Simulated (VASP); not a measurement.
Consider the following.

```
CELL_PARAMETERS angstrom
      1.47752    -2.55914     0.00000
      1.47752     2.55914     0.00000
      0.00000     0.00000     3.20184
ATOMIC_POSITIONS crystal
  Al 0.00000 0.00000 0.00000
  B  0.33333 0.66667 0.50000
  B  0.66667 0.33333 0.50000
```

All values below come from LDA (Ceperley-Alder, Perdew-Zunger), VASP's LDA PAW potentials (set 64) (plane waves; VASP). Settings: 620 eV cut-off, 12×12×10 Γ-centred mesh, first-order Methfessel-Paxton smearing of 0.10 eV, potentials Al B.

Energy and stress use the plane-wave basis of the starting cell.

**Question.** The ions, cell shape and volume at an external pressure of 10.0 GPa are relaxed. Which structure does the run end with?

**Answer.** 
```
CELL_PARAMETERS angstrom
      1.46846    -2.54345     0.00000
      1.46846     2.54345     0.00000
      0.00000     0.00000     3.16616
ATOMIC_POSITIONS crystal
  Al 0.00000 0.00000 0.00000
  B  0.33333 0.66667 0.50000
  B  0.66667 0.33333 0.50000
```
Space group P6/mmm (191), at a tolerance of 0.03 Å.

**Question.** How do energy and volume change from the first to the last step?

**Answer.** The energy (σ→0) changes by +8.7 meV/atom and the volume by -2.3 %, in 4 ionic steps.

```json
[
 {"step": "1", "E(σ→0) (eV)": "-19.3446", "max force (eV/Å)": "0.000", "pressure (GPa)": "4.86", "volume (Å³)": "24.21"},
 {"step": "2", "E(σ→0) (eV)": "-19.2930", "max force (eV/Å)": "0.000", "pressure (GPa)": "13.79", "volume (Å³)": "23.32"},
 {"step": "3", "E(σ→0) (eV)": "-19.3200", "max force (eV/Å)": "0.000", "pressure (GPa)": "10.00", "volume (Å³)": "23.68"},
 {"step": "4", "E(σ→0) (eV)": "-19.3184", "max force (eV/Å)": "0.000", "pressure (GPa)": "9.98", "volume (Å³)": "23.65"}
]
```

The compound is AlB2 in the AlB2 type structure. This run relaxes it under an external pressure of 10 GPa. Symmetry was kept, so distortions that lower it aren't found. The electron count is odd and the run is not spin-polarised, which forces a metal.
